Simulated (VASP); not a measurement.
An input for the unnamed code (written as the equivalent of a VASP run, and not itself run):

Unnamed-code input:
```yaml
crystal:
  lattice:
    - [1.6580890, 0.9572977, 6.6933989]
    - [-1.6580890, 0.9572977, 6.6933989]
    - [0.0000000, -1.9145964, 6.6933989]
  atoms:
    - { symbol: Mo, position: [0.9999792, 0.9999792, 0.9999792] }
    - { symbol: Se, position: [0.7489576, 0.7489576, 0.7489576] }
    - { symbol: Se, position: [0.5843633, 0.5843633, 0.5843633] }
kpoints:
  mp_grid: { grid: [7, 7, 7] }
hamiltonian:
  xc: r2scan
  pseudopotentials: { kind: paw }
scf:
  occupations: { method: gaussian, width: 0.05 }
  max_iter: 100
relax:
  max_steps: 60
  f_tol: 0.02
  cell: {}
output: { forces: true, stress: true, eigenvalues: true }
```

### Question
Write the VASP files for the same calculation (r2SCAN).

### Answer
This is not unique; one that fits is 
### INCAR
```
SYSTEM = MoSe2
PREC = Accurate
ENCUT = 400
EDIFF = 1E-6
NELM = 100
ALGO = Normal
LREAL = .FALSE.
LASPH = .TRUE.
ISMEAR = 0
SIGMA = 0.05
METAGGA = R2SCAN
LMIXTAU = .TRUE.
LMAXMIX = 4
LWAVE = .FALSE.
LCHARG = .FALSE.
IBRION = 2
ISIF = 3
NSW = 60
EDIFFG = -0.02
```

POSCAR:
```
MoSe2
1
    1.6580889567     0.9572976776     6.6933988531
   -1.6580889567     0.9572976776     6.6933988531
    0.0000000000    -1.9145963884     6.6933988588
Mo Se
1 2
Direct
  0.9999791505   0.9999791505   0.9999791505
  0.7489575833   0.7489575833   0.7489575833
  0.5843632662   0.5843632662   0.5843632662
```

### KPOINTS
```
Automatic mesh
0
Gamma
7 7 7
0 0 0
```

POTCAR, in this order: Mo_sv Se (PBE.64 set). Program: vasp_std.

Limits of the translation: each code has its own PAW files, so the cut-off isn't converted (ENCUT is set for VASP's; basis.ecutwfc is left out, and the unnamed code then takes the one that its files recommend); the unnamed code stops its SCF on the density residual and VASP on the energy change (EDIFF).

The structure was generated: MoSe2 was put into the 3R-MoS2 type (R3m), which need not be its known phase. This run relaxes it. Symmetry was kept, so distortions that lower it aren't found. The start is the result of an earlier pass.
